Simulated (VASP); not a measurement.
# TiI3 (Pm-3m) in VASP: further runs, part 2 of 2

VASP 6.6.1.

**4. Single point, PBEsol, collinear spin (39.86 Å³/atom)**

This run uses another cell than the first one, of 39.86 Å³/atom.

Contents of INCAR:

```
SYSTEM = TiI3
  ALGO = Normal
  EDIFF = 1E-6
  ENCUT = 520
  GGA = PS
  ISIF = 2
  ISMEAR = 0
  ISPIN = 2
  LASPH = .True.
  LCHARG = .False.
  LMAXMIX = 4
  LORBIT = 11
  LREAL = .False.
  LWAVE = .False.
  MAGMOM = 0.78 0 0 0
  NBANDS = 28
  NELM = 150
  PREC = Accurate
  SIGMA = 0.05
```

Contents of KPOINTS:

```
k-points
0
Gamma
  6 6 6
  0 0 0
```

Contents of POSCAR:

```
TiI3
1.0
    5.4225683268      0.0000000000      0.0000000000
    0.0000000000      5.4225683268      0.0000000000
    0.0000000000      0.0000000000      5.4225683268
Ti I
1 3
Direct
    0.0000000000      0.0000000000      0.0000000000
    0.5000000000      0.0000000000      0.0000000000
    0.0000000000      0.0000000000      0.5000000000
    0.0000000000      0.5000000000      0.0000000000
```

Potentials or basis: VASP PAW PBE potentials, release 64 (Ti_sv, I).

Run with:

```
$ cat potpaw_PBE.64/Ti_sv/POTCAR potpaw_PBE.64/I/POTCAR > POTCAR
$ mpirun -np 1 vasp_std > vasp.out
```

OUTCAR:

```text
SYSTEM = TiI3
   EDIFF = 1E-6
   ENCUT = 520
   GGA = PS
   ISIF = 2
   ISMEAR = 0
   ISPIN = 2
   LASPH = .True.
   LORBIT = 11
   LREAL = .False.
   NELM = 150
   PREC = Accurate

 ion  position               nearest neighbor table
   1  0.000  0.000  0.000-   2 2.71   3 2.71   4 2.71   3 2.71   4 2.71   2 2.71
   2  0.500  0.000  0.000-   1 2.71   1 2.71
   3  0.000  0.000  0.500-   1 2.71   1 2.71
   4  0.000  0.500  0.000-   1 2.71   1 2.71

  LATTYP: Found a simple cubic cell.
 ALAT       =     5.4225683268

  Lattice vectors:

 A1 = (   5.4225683268,   0.0000000000,   0.0000000000)
 A2 = (   0.0000000000,   5.4225683268,   0.0000000000)
 A3 = (   0.0000000000,   0.0000000000,   5.4225683268)

Analysis of symmetry for initial positions (statically):
=====================================================================
 Subroutine PRICEL returns:
 Original cell was already a primitive cell.

 Routine SETGRP: Setting up the symmetry group for a
 simple cubic supercell.

 Subroutine GETGRP returns: Found 48 space group operations
 (whereof 48 operations were pure point group operations)
 out of a pool of 48 trial point group operations.

The static configuration has the point symmetry O_h .

Analysis of symmetry for dynamics (positions and initial velocities):
=====================================================================
 Subroutine PRICEL returns:
 Original cell was already a primitive cell.

 Routine SETGRP: Setting up the symmetry group for a
 simple cubic supercell.

 Subroutine GETGRP returns: Found 48 space group operations
 (whereof 48 operations were pure point group operations)
 out of a pool of 48 trial point group operations.

The dynamic configuration has the point symmetry O_h .

Analysis of structural, dynamic, and magnetic symmetry:
=====================================================================
 Subroutine PRICEL returns:
 Original cell was already a primitive cell.

 Routine SETGRP: Setting up the symmetry group for a
 simple cubic supercell.

 Subroutine GETGRP returns: Found 48 space group operations
 (whereof 48 operations were pure point group operations)
 out of a pool of 48 trial point group operations.

The overall configuration has the point symmetry O_h .

 Subroutine INISYM returns: Found 48 space group operations
 (whereof 48 operations are pure point group operations),
 and found     1 'primitive' translations

----------------------------------------------------------------------------------------

                                     Primitive cell

  volume of cell :     159.4465

  direct lattice vectors                    reciprocal lattice vectors
     5.422568327  0.000000000  0.000000000     0.184414458  0.000000000  0.000000000
     0.000000000  5.422568327  0.000000000     0.000000000  0.184414458  0.000000000
     0.000000000  0.000000000  5.422568327     0.000000000  0.000000000  0.184414458

  length of vectors
     5.422568327  5.422568327  5.422568327     0.184414458  0.184414458  0.184414458

  position of ions in fractional coordinates (direct lattice)
     0.000000000  0.000000000  0.000000000
     0.500000000  0.000000000  0.000000000
     0.000000000  0.000000000  0.500000000
     0.000000000  0.500000000  0.000000000

  ion indices of the primitive-cell ions
   primitive index   ion index
                 1           1
                 2           2
[... 69 lines left out ...]
   EDIFF  = 0.1E-05   stopping-criterion for ELM
   LREAL  =      F    real-space projection
   EDIFFG = 0.1E-04   stopping-criterion for IOM
   NSW    =      0    number of steps for IOM
   IBRION =     -1    ionic relax: 0-MD 1-quasi-New 2-CG
   NFREE  =      0    steps in history (QN), initial steepest desc. (CG)
   ISIF   =      2    stress and relaxation
   ISYM   =      2    0-nonsym 1-usesym 2-fastsym
   POTIM  = 0.5000    time-step for ionic-motion
   TEBEG  =    0.0;   TEEND  =   0.0 temperature during run
   PSTRESS=    0.0 pullay stress
   NELECT =      33.0000    total number of electrons
   NUPDOWN=      -1.0000    fix difference up-down
   EMIN   =  10.00;   EMAX   =-10.00  energy-range for DOS
   EFERMI =   0.00;   METHOD = LEGACY
   ISMEAR =     0;   SIGMA  =   0.05  broadening in eV -4-tet -1-fermi 0-gaus
   EFERMI_NEDOS =   21; number of points for ismear=-14 and -15
   IALGO  =     38    algorithm
   IMIX   =      4    mixing-type and parameters
     AMIX     =   0.40;   BMIX     =  1.00
     AMIX_MAG =   1.60;   BMIX_MAG =  1.00
  volume/ion in A,a.u.               =      39.86       269.00
  Fermi-wavevector in a.u.,A,eV,Ry     =   0.968370  1.829953 12.758721  0.937740
  Thomas-Fermi vector in A             =   2.098333
   LORBIT       =     11    0 simple, 1 ext, 2 COOP (PROOUT), +10 PAW based schemes
   GGA     = PS    functional components
   LHFCALC =     F    Hartree Fock is set to
   AEXX    =    0.0000 exact exchange contribution
   IVDW    =     0    specifies the selected vdW correction
   LEPSILON=     F    determine dielectric tensor
   LRPA    =     F    only Hartree local field effects (RPA)
 spin polarized calculation
 Gauss-broadening in eV      SIGMA  =   0.05
  energy-cutoff  :      520.00
  volume of cell :      159.45
 maximum number of plane-waves:      4337
   NGX = 21   NGY = 21   NGZ = 21

 number of electron      33.0000007 magnetization       0.5001197

 Free energy of the ion-electron system (eV)
  ---------------------------------------------------
  ext. energy  EPLUGINS =         0.00000000
  ---------------------------------------------------
  free energy    TOTEN  =       -15.67745892 eV

  energy without entropy =      -15.67276603  energy(sigma->0) =      -15.67511248

 E-fermi :   3.3581     XC(G=0):  -7.8420

 val. band max:        3.3579268692   @ k =   0.1667   0.1667   0.0000
 cond. band min:       3.3612554176   @ k =   0.3333   0.1667   0.0000
 fundamental gap:      0.0033285484
 Fermi energy:         3.3580602855

 spin component 1

 k-point     1 :       0.0000    0.0000    0.0000
  band No.  band energies     occupation
      1     -54.7639      1.00000
      2     -31.1413      1.00000
      3     -31.1413      1.00000
      4     -31.1413      1.00000
      5     -10.5842      1.00000
      6      -9.4382      1.00000
[... 609 lines left out ...]
     27      10.9274      0.00000
     28      10.9274      0.00000
 Fermi energy:         3.3580602855

 spin component 2

 k-point     1 :       0.0000    0.0000    0.0000
  band No.  band energies     occupation
      1     -54.3528      1.00000
      2     -30.7304      1.00000
      3     -30.7304      1.00000
      4     -30.7304      1.00000
      5     -10.5738      1.00000
      6      -9.4384      1.00000
[... 609 lines left out ...]
     27      10.9440      0.00000
     28      10.9440      0.00000

------------------------ aborting loop because EDIFF is reached ----------------------------------------

  FORCE on cell =-STRESS in cart. coord.  units (eV):
  Direction    XX          YY          ZZ          XY          YZ          ZX
  --------------------------------------------------------------------------------------
  -------------------------------------------------------------------------------------
  Total        1.2182169      1.2182169      1.2182169      0.0000000     -0.0000000     -0.0000000
  in kB       12.2410903     12.2410903     12.2410903      0.0000000     -0.0000000     -0.0000000
  external PRESSURE =      12.2410903 kB  Pullay stress =       0.0000000 kB

 VOLUME and BASIS-vectors are now :
 -----------------------------------------------------------------------------
  energy-cutoff  :      520.00
  volume of cell :      159.45
      direct lattice vectors                 reciprocal lattice vectors
     5.422568327  0.000000000  0.000000000     0.184414458  0.000000000  0.000000000
     0.000000000  5.422568327  0.000000000     0.000000000  0.184414458  0.000000000
     0.000000000  0.000000000  5.422568327     0.000000000  0.000000000  0.184414458

 POSITION                                       TOTAL-FORCE (eV/Angst)
 -----------------------------------------------------------------------------------
      0.00000      0.00000      0.00000         0.000000      0.000000      0.000000
      2.71128      0.00000      0.00000         0.000000      0.000000      0.000000
      0.00000      0.00000      2.71128         0.000000      0.000000      0.000000
      0.00000      2.71128      0.00000         0.000000      0.000000      0.000000
 -----------------------------------------------------------------------------------
    total drift:                               -0.000000     -0.000000     -0.000000

  FREE ENERGIE OF THE ION-ELECTRON SYSTEM (eV)
  ---------------------------------------------------
  free  energy   TOTEN  =       -15.6774589213 eV

  energy  without entropy=      -15.6727660301  energy(sigma->0) =      -15.67511248

 total charge

# of ion       s       p       d       tot
------------------------------------------
    1        2.148   6.101   1.913  10.162
    2        1.501   2.807   0.023   4.332
    3        1.501   2.807   0.023   4.332
    4        1.501   2.807   0.023   4.332
--------------------------------------------------
tot          6.652  14.523   1.983  23.159

 magnetization (x)

# of ion       s       p       d       tot
------------------------------------------
    1        0.004   0.003   0.415   0.421
    2       -0.000  -0.009   0.003  -0.007
    3       -0.000  -0.009   0.003  -0.007
    4       -0.000  -0.009   0.003  -0.007
--------------------------------------------------
tot          0.002  -0.025   0.424   0.401
```

OSZICAR:

```text
N       E                     dE             d eps       ncg     rms          rms(c)
DAV:   1     0.260084970896E+03    0.26008E+03   -0.13134E+04  2288   0.100E+03
DAV:   2     0.751670344262E+01   -0.25257E+03   -0.23645E+03  2628   0.245E+02
DAV:   3    -0.169005424397E+02   -0.24417E+02   -0.24014E+02  3360   0.787E+01
DAV:   4    -0.177086924195E+02   -0.80815E+00   -0.80413E+00  2932   0.147E+01
DAV:   5    -0.177421864115E+02   -0.33494E-01   -0.33486E-01  3112   0.277E+00    0.109E+01
DAV:   6    -0.160440938794E+02    0.16981E+01   -0.62805E+00  2832   0.240E+01    0.684E+00
DAV:   7    -0.157749787877E+02    0.26912E+00   -0.19254E+00  2644   0.151E+01    0.371E+00
DAV:   8    -0.157041607608E+02    0.70818E-01   -0.28035E-01  2776   0.615E+00    0.152E+00
DAV:   9    -0.156839041651E+02    0.20257E-01   -0.31906E-02  2716   0.164E+00    0.748E-01
DAV:  10    -0.156775351355E+02    0.63690E-02   -0.63485E-03  3008   0.776E-01    0.370E-01
DAV:  11    -0.156777222050E+02   -0.18707E-03   -0.80703E-04  2632   0.175E-01    0.266E-01
DAV:  12    -0.156774887217E+02    0.23348E-03   -0.54476E-04  2460   0.221E-01    0.702E-02
DAV:  13    -0.156774272637E+02    0.61458E-04   -0.12916E-04  3268   0.903E-02    0.201E-02
DAV:  14    -0.156774407316E+02   -0.13468E-04   -0.18409E-05  2444   0.242E-02    0.196E-02
DAV:  15    -0.156774591045E+02   -0.18373E-04   -0.17903E-05  2360   0.210E-02    0.102E-02
DAV:  16    -0.156774589213E+02    0.18313E-06   -0.12321E-06  2104   0.708E-03
   1 F= -.15677459E+02 E0= -.15675112E+02  d E =-.469289E-02  mag=     0.5002
```

Wall time 2.9 min (1 thread of Oxide Virtual Turin-like, shared host); peak memory 0.33 GiB.

What came out:

```yaml
Free_energy: -15.6775 eV
Pressure: 1.2 GPa
Net_moment: 0.50 μB per cell
Site_moments: Ti +0.42; I -0.01 μB
Valence_electrons_inside_the_program's_atomic_spheres: Ti 10.16; I 4.33
```

Caveat: a moment this small can come from the mesh or the smearing; the PAW data sets were made with another functional, which shifts forces and pressure a little; spin-orbit coupling is left out, which moves the levels of the heavy elements; semilocal functionals often make such compounds metallic where correlation or magnetic order opens a gap, which also shifts bond lengths.

**5. Single point, PBEsol, collinear spin (40.69 Å³/atom)**

This run uses another cell than the first one, of 40.69 Å³/atom.

Contents of INCAR:

```
SYSTEM = TiI3
PREC = Accurate ; ENCUT = 520
EDIFF = 1E-6 ; ISMEAR = 0
SIGMA = 0.05 ; LREAL = .FALSE.
LASPH = .TRUE. ; NELM = 150
ALGO = Normal ; ISIF = 2
LWAVE = .FALSE. ; LCHARG = .TRUE.
ISPIN = 2 ; MAGMOM = 0.79 0 0 0
LORBIT = 11 ; LMAXMIX = 4
GGA = PS ; LELF = .TRUE.
LVHAR = .TRUE. ; NBANDS = 28
```

Contents of KPOINTS:

```
Automatic mesh
0
G
  6 6 6
  0 0 0
```

Contents of POSCAR:

```
TiI3
1.0
    5.4599665315      0.0000000000      0.0000000000
    0.0000000000      5.4599665315      0.0000000000
    0.0000000000      0.0000000000      5.4599665315
Ti I
1 3
Direct
    0.0000000000      0.0000000000      0.0000000000
    0.5000000000      0.0000000000      0.0000000000
    0.0000000000      0.0000000000      0.5000000000
    0.0000000000      0.5000000000      0.0000000000
```

Run with:

```
$ cat potpaw_PBE.64/Ti_sv/POTCAR potpaw_PBE.64/I/POTCAR > POTCAR
$ mpirun -np 1 vasp_std > vasp.out
```

It took 4.1 min on 1 thread of Oxide Virtual Turin-like, shared host; peak memory 0.35 GiB.

The run converged. Its results:

| Item | Value |
| --- | --- |
| Free energy | -15.6952 eV |
| Pressure | 0.5 GPa |
| Net moment | 0.50 μB per cell |
| Site moments | Ti +0.43; I -0.01 μB |
| Valence electrons inside the program's atomic spheres | Ti 10.14; I 4.33 |

Levels at points of the mesh, in eV from the Fermi level:
Spin up:
```tsv
k point	band 14	band 15	band 16	band 17	band 18	band 19
(0.00, 0.00, 0.00)	-1.53	-1.53	-1.53	-0.81	-0.81	-0.81
(0.50, 0.00, 0.00)	-2.32	-1.72	-1.72	-0.80	0.09	0.36
(0.50, 0.50, 0.00)	-2.68	-2.68	-0.90	0.34	0.37	0.37
(0.50, 0.50, 0.50)	-0.89	-0.89	-0.89	0.45	0.45	0.45
```
Spin down:
| k point | band 13 | band 14 | band 15 | band 16 | band 17 | band 18 | band 19 | band 20 |
| --- | --- | --- | --- | --- | --- | --- | --- | --- |
| (0.00, 0.00, 0.00) | -2.05 | -1.53 | -1.53 | -1.53 | -0.40 | -0.40 | -0.40 | 0.33 |
| (0.50, 0.00, 0.00) | -3.04 | -2.32 | -1.72 | -1.72 | -0.38 | 0.33 | 0.76 | 0.76 |
| (0.50, 0.50, 0.00) | -3.02 | -2.67 | -2.67 | -0.91 | 0.58 | 0.76 | 0.76 | 0.87 |
| (0.50, 0.50, 0.50) | -4.03 | -0.89 | -0.89 | -0.89 | 0.88 | 0.88 | 0.88 | 3.41 |

Caveat: a moment this small can come from the mesh or the smearing; the PAW data sets were made with another functional, which shifts forces and pressure a little; spin-orbit coupling is left out, which moves the levels of the heavy elements; semilocal functionals often make such compounds metallic where correlation or magnetic order opens a gap, which also shifts bond lengths.

**6. Summary**

```csv
cell,gap on the mesh (eV),pressure (GPa),moment (μB)
"a = 5.533 Å, 4 atoms",none,-0.6,0.83
"a = 5.569 Å, 4 atoms",none,-1.1,0.84
"a = 5.423 Å, 4 atoms",none,1.2,0.50
"a = 5.460 Å, 4 atoms",none,0.5,0.50
```

Alike in all rows: task single point; level PBEsol; potentials or basis VASP PAW PBE potentials, release 64 (Ti_sv, I); spin collinear; k mesh 6 × 6 × 6; cutoff (eV) 520; smearing gaussian 0.05 eV.

Caveats: the PAW data sets were made with another functional, which shifts forces and pressure a little; spin-orbit coupling is left out, which moves the levels of the heavy elements; semilocal functionals often make such compounds metallic where correlation or magnetic order opens a gap, which also shifts bond lengths; a moment this small can come from the mesh or the smearing (at least some runs).

Total energies depend on the potentials used, so only differences within one code and one set of settings carry meaning.

The gap in the log of VASP goes by the Fermi energy; the results here count the filled bands.